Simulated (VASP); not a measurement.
Level of theory: LDA (Ceperley-Alder, Perdew-Zunger), VASP's LDA PAW potentials (set 64) (plane waves; VASP).

The input files of a VASP run:

**KPOINTS**
```
Automatic mesh
0
Gamma
14 14 14
0 0 0
```

File POSCAR:
```
LiF
1
    0.0000000000     1.9961850000     1.9961850000
    1.9961850000     0.0000000000     1.9961850000
    1.9961850000     1.9961850000     0.0000000000
Li F
1 1
Direct
  0.0000000000   0.0000000000   0.0000000000
  0.5000000000   0.5000000000   0.5000000000
```

### INCAR
```
! general
SYSTEM = LiF
PREC   = Accurate
ENCUT  = 200
LREAL  = F
LASPH  = T

! electronic loop
EDIFF  = 1E-6
NELM   = 100
ALGO   = Normal

! smearing
ISMEAR = 0
SIGMA  = 0.01

! ions
ISIF   = 2

! output
LWAVE  = F
LCHARG = F
```

POTCAR, in this order: Li_sv F (LDA.64 set). Program: vasp_std.

What VASP printed:

### OUTCAR
```
 ion  position               nearest neighbor table
   1  0.000  0.000  0.000-   2 2.00   2 2.00   2 2.00   2 2.00   2 2.00   2 2.00
   2  0.500  0.500  0.500-   1 2.00   1 2.00   1 2.00   1 2.00   1 2.00   1 2.00
  LATTYP: Found a face centered cubic cell.
 ALAT       =     3.9923700000
 Subroutine PRICEL returns:
 Original cell was already a primitive cell.
 Subroutine GETGRP returns: Found 48 space group operations
The static configuration has the point symmetry O_h .
The dynamic configuration has the point symmetry O_h .
 Subroutine INISYM returns: Found 48 space group operations
 Subroutine IBZKPT returns following result:
 Found    104 irreducible k-points:

 Following reciprocal coordinates:
            Coordinates               Weight
  0.000000  0.000000  0.000000      1.000000
  0.071429  0.000000  0.000000      8.000000
  0.142857  0.000000  0.000000      8.000000
  0.214286  0.000000  0.000000      8.000000
  0.285714  0.000000  0.000000      8.000000
  0.357143  0.000000  0.000000      8.000000
  0.428571  0.000000  0.000000      8.000000
  0.500000  0.000000  0.000000      4.000000
  0.071429  0.071429  0.000000      6.000000
  0.142857  0.071429  0.000000     24.000000
  0.214286  0.071429  0.000000     24.000000
  0.285714  0.071429  0.000000     24.000000
  0.357143  0.071429  0.000000     24.000000
  0.428571  0.071429  0.000000     24.000000
  0.500000  0.071429  0.000000     24.000000
 -0.428571  0.071429  0.000000     24.000000
 -0.357143  0.071429  0.000000     24.000000
 -0.285714  0.071429  0.000000     24.000000
 -0.214286  0.071429  0.000000     24.000000
 -0.142857  0.071429  0.000000     24.000000
 -0.071429  0.071429  0.000000     12.000000
  0.142857  0.142857  0.000000      6.000000
  0.214286  0.142857  0.000000     24.000000
  0.285714  0.142857  0.000000     24.000000
...
```

OSZICAR:
```
       N       E                     dE             d eps       ncg     rms          rms(c)
DAV:   1    -0.483801697855E+01   -0.48380E+01   -0.33119E+03  2244   0.519E+02
DAV:   2    -0.155760319649E+02   -0.10738E+02   -0.10664E+02  1997   0.965E+01
DAV:   3    -0.156767517522E+02   -0.10072E+00   -0.10070E+00  2207   0.817E+00
DAV:   4    -0.156769403247E+02   -0.18857E-03   -0.18856E-03  2181   0.373E-01
DAV:   5    -0.156769412529E+02   -0.92819E-06   -0.92818E-06  2173   0.219E-02    0.105E+01
DAV:   6    -0.146838453437E+02    0.99310E+00   -0.14750E+00  1904   0.980E+00    0.526E+00
DAV:   7    -0.144408918626E+02    0.24295E+00   -0.14503E-01  1964   0.405E+00    0.187E+00
DAV:   8    -0.144015034739E+02    0.39388E-01   -0.32803E-02  2006   0.159E+00    0.481E-02
DAV:   9    -0.144015103980E+02   -0.69241E-05   -0.93332E-04  1961   0.282E-01    0.250E-02
DAV:  10    -0.144014980088E+02    0.12389E-04   -0.17128E-05  2053   0.381E-02    0.296E-03
DAV:  11    -0.144014977989E+02    0.20985E-06   -0.25670E-07  1152   0.565E-03
   1 F= -.14401498E+02 E0= -.14401498E+02  d E =-.180557E-34
```

### OUTCAR
```
------------------------ aborting loop because EDIFF is reached ----------------------------------------
  FORCE on cell =-STRESS in cart. coord.  units (eV):
  Direction    XX          YY          ZZ          XY          YZ          ZX
  --------------------------------------------------------------------------------------
  Total      -35.2727082    -35.2727082    -35.2727082     -0.0000000      0.0000000     -0.0000000
  in kB    -3552.3604691  -3552.3604691  -3552.3604691     -0.0000000      0.0000000     -0.0000000
  external PRESSURE =   -3552.3604691 kB  Pullay stress =       0.0000000 kB
  volume of cell :       15.91
      direct lattice vectors                 reciprocal lattice vectors
     0.000000000  1.996185000  1.996185000    -0.250477786  0.250477786  0.250477786
     1.996185000  0.000000000  1.996185000     0.250477786 -0.250477786  0.250477786
     1.996185000  1.996185000  0.000000000     0.250477786  0.250477786 -0.250477786
  FREE ENERGIE OF THE ION-ELECTRON SYSTEM (eV)
  ---------------------------------------------------
  free  energy   TOTEN  =       -14.4014977989 eV

  energy  without entropy=      -14.4014977989  energy(sigma->0) =      -14.40149780
```
(Selected blocks of OUTCAR.)

OUTCAR:
```
 val. band max:       -1.4944773904   @ k =   0.2857   0.0000   0.0000

 cond. band min:       9.3082830142   @ k =   0.5000   0.0000   0.0000


 Fermi energy:        -1.4109679910

 k-point     1 :       0.0000    0.0000    0.0000
  band No.  band energies     occupation
      1     -42.1223      2.00000
      2     -22.3714      2.00000
      3      -2.0799      2.00000
      4      -2.0798      2.00000
      5      -2.0798      2.00000
      6      10.3944      0.00000
      7      22.8867      0.00000
      8      22.8867      0.00000
      9      23.3061      0.00000

 k-point     2 :       0.0714    0.0000    0.0000
  band No.  band energies     occupation
      1     -42.1163      2.00000
      2     -22.3540      2.00000
      3      -2.1625      2.00000
      4      -2.0828      2.00000
      5      -2.0828      2.00000
      6      10.4093      0.00000
      7      21.1414      0.00000
      8      22.0586      0.00000
      9      22.0586      0.00000

 k-point     3 :       0.1429    0.0000    0.0000
  band No.  band energies     occupation
      1     -42.0652      2.00000
      2     -22.2396      2.00000
      3      -2.0268      2.00000
      4      -1.9301      2.00000
      5      -1.9301      2.00000
      6      10.7034      0.00000
      7      19.6214      0.00000
      8      20.9819      0.00000
      9      20.9819      0.00000

 k-point     4 :       0.2143    0.0000    0.0000
  band No.  band energies     occupation
      1     -42.0424      2.00000
      2     -22.0091      2.00000
      3      -2.2898      2.00000
      4      -1.8387      2.00000
      5      -1.8386      2.00000
      6      10.5249      0.00000
      7      18.5586      0.00000
      8      19.8750      0.00000
      9      19.8750      0.00000

 k-point     5 :       0.2857    0.0000    0.0000
  band No.  band energies     occupation
      1     -41.9983      2.00000
      2     -21.8731      2.00000
      3      -2.8362      2.00000
...
```

A cut-off of 200 eV is far too low for these potentials. Most of the printed stress is Pulay error, which pulls relaxed volumes low, and the total energy and bands are unconverged too. The band edges away from Γ, and with them the indirect gap, are artefacts of the small basis: LiF's gap is direct at Γ.

The structure comes from a computed database's LiF entry; how it stands against other phases isn't given here. The cell was not relaxed at this level. The run is one of a series of settings (ENCUT = 200 against the base run), some of them coarse on purpose.
